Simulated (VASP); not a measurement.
Computed with PBE GGA with D3 dispersion (Becke-Johnson damping), VASP's PBE PAW potentials (set 64) (plane waves; VASP 6.6.1).

The input files of a VASP run:

### INCAR
```
SYSTEM = WS2 slab of WS2/Sb
PREC = Normal
ENCUT = 350
EDIFF = 1E-6
NELM = 100
ALGO = Normal
LREAL = Auto
LASPH = .TRUE.
ISMEAR = 0
SIGMA = 0.05
GGA = PE
IVDW = 12
LMAXMIX = 6
LWAVE = .FALSE.
LCHARG = .FALSE.
NELMIN = 4
LDIPOL = .TRUE.
IDIPOL = 3
DIPOL = 0.5 0.5 0.5
SYMPREC = 1E-4
LVHAR = .TRUE.
LORBIT = 11
```

File POSCAR:
```
WS2 slab of WS2/Sb
1
    8.3341170000     0.0000000000     0.0000000000
   -4.1670580000     7.2175570000     0.0000000000
    0.0000000000     0.0000000000    18.1539200000
W S
7 14
Direct
  0.2380950000   0.0476190000   0.5000000000
  0.3809520000   0.4761900000   0.5000000000
  0.5238100000   0.9047620000   0.5000000000
  0.6666670000   0.3333330000   0.5000000000
  0.8095240000   0.7619050000   0.5000000000
  0.9523810000   0.1904760000   0.5000000000
  0.0952380000   0.6190480000   0.5000000000
  0.1904760000   0.2380950000   0.5868660000
  0.1904760000   0.2380950000   0.4131340000
  0.3333330000   0.6666670000   0.5868660000
  0.3333330000   0.6666670000   0.4131340000
  0.4761900000   0.0952380000   0.5868660000
  0.4761900000   0.0952380000   0.4131340000
  0.6190480000   0.5238100000   0.5868660000
  0.6190480000   0.5238100000   0.4131340000
  0.7619050000   0.9523810000   0.5868660000
  0.7619050000   0.9523810000   0.4131340000
  0.9047620000   0.3809520000   0.5868660000
  0.9047620000   0.3809520000   0.4131340000
  0.0476190000   0.8095240000   0.5868660000
  0.0476190000   0.8095240000   0.4131340000
```

### KPOINTS
```
Automatic
0
gamma
  4 4 1
```

POTCAR, in this order: W S (PBE.64 set). Program: vasp_std. Read from the step before: WAVECAR.

The run wrote:

File OUTCAR:
```
 ion  position               nearest neighbor table
   1  0.238  0.048  0.500-   8 2.41   9 2.41  12 2.41  13 2.41  20 2.41  21 2.41   6 3.15   7 3.15
                             2 3.15   5 3.15   4 3.15   3 3.15
   2  0.381  0.476  0.500-   8 2.41   9 2.41  14 2.41  15 2.41  10 2.41  11 2.41   1 3.15   6 3.15
                             7 3.15   3 3.15   4 3.15   5 3.15
   3  0.524  0.905  0.500-  16 2.41  17 2.41  10 2.41  11 2.41  12 2.41  13 2.41   5 3.15   4 3.15
                             6 3.15   2 3.15   7 3.15   1 3.15
   4  0.667  0.333  0.500-  18 2.41  19 2.41  12 2.41  13 2.41  14 2.41  15 2.41   6 3.15   3 3.15
                             7 3.15   1 3.15   2 3.15   5 3.15
   5  0.810  0.762  0.500-  16 2.41  17 2.41  20 2.41  21 2.41  14 2.41  15 2.41   7 3.15   3 3.15
                             6 3.15   1 3.15   4 3.15   2 3.15
   6  0.952  0.190  0.500-  18 2.41  19 2.41   8 2.41   9 2.41  16 2.41  17 2.41   1 3.15   4 3.15
                             5 3.15   2 3.15   3 3.15   7 3.15
   7  0.095  0.619  0.500-  20 2.41  21 2.41  10 2.41  11 2.41  18 2.41  19 2.41   5 3.15   1 3.15
                             4 3.15   2 3.15   3 3.15   6 3.15
   8  0.190  0.238  0.587-   1 2.41   6 2.41   2 2.41
   9  0.190  0.238  0.413-   1 2.41   6 2.41   2 2.41
  10  0.333  0.667  0.587-   7 2.41   3 2.41   2 2.41
  11  0.333  0.667  0.413-   7 2.41   3 2.41   2 2.41
  12  0.476  0.095  0.587-   1 2.41   4 2.41   3 2.41
  13  0.476  0.095  0.413-   1 2.41   4 2.41   3 2.41
  14  0.619  0.524  0.587-   5 2.41   2 2.41   4 2.41
  15  0.619  0.524  0.413-   5 2.41   2 2.41   4 2.41
  16  0.762  0.952  0.587-   5 2.41   3 2.41   6 2.41
  17  0.762  0.952  0.413-   5 2.41   3 2.41   6 2.41
  18  0.905  0.381  0.587-   6 2.41   4 2.41   7 2.41
  19  0.905  0.381  0.413-   6 2.41   4 2.41   7 2.41
  20  0.048  0.810  0.587-   7 2.41   5 2.41   1 2.41
  21  0.048  0.810  0.413-   7 2.41   5 2.41   1 2.41
  LATTYP: Found a hexagonal cell.
 ALAT       =     8.3341170000
 C/A-ratio  =     2.1782655559
 Subroutine PRICEL returns following result:
  LATTYP: Found a hexagonal cell.
 ALAT       =     3.1500048075
 C/A-ratio  =     5.7631404107
 Subroutine GETGRP returns: Found  6 space group operations
The static configuration has the point symmetry C_3h.
The dynamic configuration has the point symmetry C_3h.
 Subroutine INISYM returns: Found  6 space group operations
 Subroutine IBZKPT returns following result:
 Found      4 irreducible k-points:

 Following reciprocal coordinates:
            Coordinates               Weight
  0.000000  0.000000  0.000000      1.000000
  0.250000 -0.000000  0.000000      6.000000
  0.500000 -0.000000  0.000000      3.000000
  0.250000  0.250000  0.000000      6.000000
   k-points           NKPTS =      4   k-points in BZ     NKDIM =      4   number of bands    NBANDS=     75
   number of dos      NEDOS =    301   number of ions     NIONS =     21
   total plane-waves  NPLWV = 134400
   dimension x,y,z NGX =    40 NGY =   40 NGZ =   84
   dimension x,y,z NGXF=    80 NGYF=   80 NGZF=  168
   ions per type =               7  14
   PREC   = normal    normal or accurate (medium, high low for compatibility)
   ISTART =      1    job   : 0-new  1-cont  2-samecut
   ICHARG =      0    charge: 1-file 2-atom 10-const
   ISPIN  =      1    spin polarized calculation?
   LNONCOLLINEAR =      F non collinear calculations
   LSORBIT =      F    spin-orbit coupling
   INIWAV =      1    electr: 0-lowe 1-rand  2-diag
   ENCUT  =  350.0 eV  25.72 Ry    5.07 a.u.  12.71 12.71 27.69*2*pi/ulx,y,z
   NELM   =    100;   NELMIN=  4; NELMDL=  0     # of ELM steps
   EDIFF  = 0.1E-05   stopping-criterion for ELM
   LREAL  =      T    real-space projection
   NLSPLINE    = F    spline interpolate recip. space projectors
   LMAXMIX     =    6 max onsite mixed and CHGCAR
   VOSKOWN=      0    Vosko Wilk Nusair interpolation
   EDIFFG = 0.1E-04   stopping-criterion for IOM
   NSW    =      0    number of steps for IOM
   NBLOCK =      1;   KBLOCK =      1    inner block; outer block
   IBRION =     -1    ionic relax: 0-MD 1-quasi-New 2-CG
   NFREE  =      0    steps in history (QN), initial steepest desc. (CG)
   ISIF   =      2    stress and relaxation
...
```

OSZICAR:
```
       N       E                     dE             d eps       ncg     rms          rms(c)
DAV:   1    -0.165947579273E+03   -0.16595E+03   -0.13424E-06   536   0.354E-03    0.382E-03
DAV:   2    -0.165947579008E+03    0.26502E-06   -0.59890E-07   456   0.361E-03    0.216E-03
DAV:   3    -0.165947579031E+03   -0.23312E-07   -0.16031E-07   432   0.128E-03    0.425E-04
DAV:   4    -0.165947579047E+03   -0.15403E-07   -0.41135E-08   432   0.734E-04
   1 F= -.17250934E+03 E0= -.17250934E+03  d E =-.111892E-10
```

OUTCAR:
```
------------------------ aborting loop because EDIFF is reached ----------------------------------------
 Edisp (eV)   -6.56177
  FORCE on cell =-STRESS in cart. coord.  units (eV):
  Direction    XX          YY          ZZ          XY          YZ          ZX
  --------------------------------------------------------------------------------------
  Total       0.43934     0.43934    -0.71681     0.00000    -0.00000     0.00000
  in kB       0.64460     0.64460    -1.05170     0.00000    -0.00000     0.00000
  external pressure =        0.08 kB  Pullay stress =        0.00 kB
  volume of cell :     1091.99
      direct lattice vectors                 reciprocal lattice vectors
     8.334117000  0.000000000  0.000000000     0.119988716  0.069275510  0.000000000
    -4.167058000  7.217557000  0.000000000     0.000000000  0.138551036  0.000000000
     0.000000000  0.000000000 18.153920000     0.000000000  0.000000000  0.055084522
 POSITION                                       TOTAL-FORCE (eV/Angst)
 -----------------------------------------------------------------------------------
      1.78588      0.34369      9.07696         0.000000      0.000000     -0.000000
      1.19059      3.43693      9.07696        -0.000000      0.000000     -0.000000
      0.59530      6.53017      9.07696        -0.000000      0.000000     -0.000000
      4.16706      2.40585      9.07696         0.000000      0.000000     -0.000000
      3.57177      5.49909      9.07696        -0.000000      0.000000     -0.000000
      7.14353      1.37477      9.07696        -0.000000      0.000000     -0.000000
     -1.78588      4.46801      9.07696        -0.000000      0.000000     -0.000000
      0.59529      1.71846     10.65392         0.000000     -0.000000     -0.001365
      0.59529      1.71846      7.50000         0.000000     -0.000000      0.001365
     -0.00000      4.81171     10.65392         0.000000     -0.000000     -0.001365
     -0.00000      4.81171      7.50000         0.000000      0.000000      0.001365
      3.57176      0.68739     10.65392        -0.000000     -0.000000     -0.001365
      3.57176      0.68739      7.50000         0.000000      0.000000      0.001365
      2.97647      3.78063     10.65392        -0.000000     -0.000000     -0.001365
      2.97647      3.78063      7.50000         0.000000     -0.000000      0.001365
      2.38118      6.87386     10.65392         0.000000     -0.000000     -0.001365
      2.38118      6.87386      7.50000         0.000000     -0.000000      0.001365
      5.95294      2.74954     10.65392        -0.000000     -0.000000     -0.001365
      5.95294      2.74954      7.50000         0.000000      0.000000      0.001365
     -2.97647      5.84279     10.65392        -0.000000      0.000000     -0.001365
     -2.97647      5.84279      7.50000         0.000000      0.000000      0.001365
 -----------------------------------------------------------------------------------
    total drift:                                0.004538     -0.002362     -0.000000
  FREE ENERGIE OF THE ION-ELECTRON SYSTEM (eV)
  ---------------------------------------------------
  free  energy   TOTEN  =      -172.5093448080 eV

  energy  without entropy=     -172.5093448080  energy(sigma->0) =     -172.50934481

 total charge

# of ion       s       p       d       tot
------------------------------------------
    1        0.568   0.722   4.278   5.569
    2        0.568   0.722   4.278   5.569
    3        0.568   0.722   4.278   5.569
    4        0.568   0.722   4.278   5.569
    5        0.568   0.722   4.278   5.569
    6        0.568   0.722   4.278   5.569
    7        0.568   0.722   4.278   5.569
    8        1.359   2.363   0.000   3.722
    9        1.359   2.363   0.000   3.722
   10        1.359   2.363   0.000   3.722
   11        1.359   2.363   0.000   3.722
   12        1.359   2.363   0.000   3.722
   13        1.359   2.363   0.000   3.722
   14        1.359   2.363   0.000   3.722
   15        1.359   2.363   0.000   3.722
   16        1.359   2.363   0.000   3.722
   17        1.359   2.363   0.000   3.722
   18        1.359   2.363   0.000   3.722
   19        1.359   2.363   0.000   3.722
   20        1.359   2.363   0.000   3.722
   21        1.359   2.363   0.000   3.722
--------------------------------------------------
tot         23.011  38.129  29.949  91.088
```
(Selected blocks of OUTCAR.)

**OUTCAR**
```
 val. band max:       -1.8923571642   @ k =   0.2500   0.2500   0.0000

 cond. band min:       0.2995728651   @ k =   0.2500  -0.0000   0.0000


 Fermi energy:        -1.6650514462

 k-point     1 :       0.0000    0.0000    0.0000
  band No.  band energies     occupation
      1     -16.6085      2.00000
      2     -15.0431      2.00000
      3     -14.7990      2.00000
      4     -14.7990      2.00000
      5     -14.7989      2.00000
      6     -14.7989      2.00000
      7     -14.7988      2.00000
      8     -14.7988      2.00000
      9     -14.2974      2.00000
     10     -14.2973      2.00000
     11     -14.2973      2.00000
     12     -14.2972      2.00000
     13     -14.2972      2.00000
     14     -14.2971      2.00000
     15      -8.2261      2.00000
     16      -7.5849      2.00000
     17      -7.5849      2.00000
     18      -7.5848      2.00000
     19      -7.5848      2.00000
     20      -7.5848      2.00000
     21      -7.5847      2.00000
     22      -6.6337      2.00000
     23      -6.6336      2.00000
     24      -6.6336      2.00000
     25      -6.6335      2.00000
     26      -6.6335      2.00000
     27      -6.6335      2.00000
     28      -6.1496      2.00000
     29      -6.1496      2.00000
     30      -6.1496      2.00000
     31      -6.1496      2.00000
     32      -6.1495      2.00000
     33      -6.1495      2.00000
     34      -5.3284      2.00000
     35      -5.3283      2.00000
     36      -5.3283      2.00000
     37      -5.3283      2.00000
     38      -5.3283      2.00000
     39      -5.3282      2.00000
     40      -4.5650      2.00000
     41      -4.5650      2.00000
     42      -4.2648      2.00000
     43      -4.2648      2.00000
     44      -4.2648      2.00000
     45      -4.2648      2.00000
     46      -4.2647      2.00000
     47      -4.2647      2.00000
     48      -3.9816      2.00000
     49      -3.5777      2.00000
     50      -3.5777      2.00000
     51      -3.5776      2.00000
...
```

Unless said otherwise, spin-orbit coupling is left out, though it shifts the bands of the heavy elements here.

The cell is a single layer of WS2 (cut from the 2H crystal) with vacuum, in a supercell of seven formula units. The band edges printed are those on the 4 × 4 × 1 mesh, which misses the K point, where the monolayer has its direct gap. So the gap read from them is too large, and its indirect kind comes from the mesh.
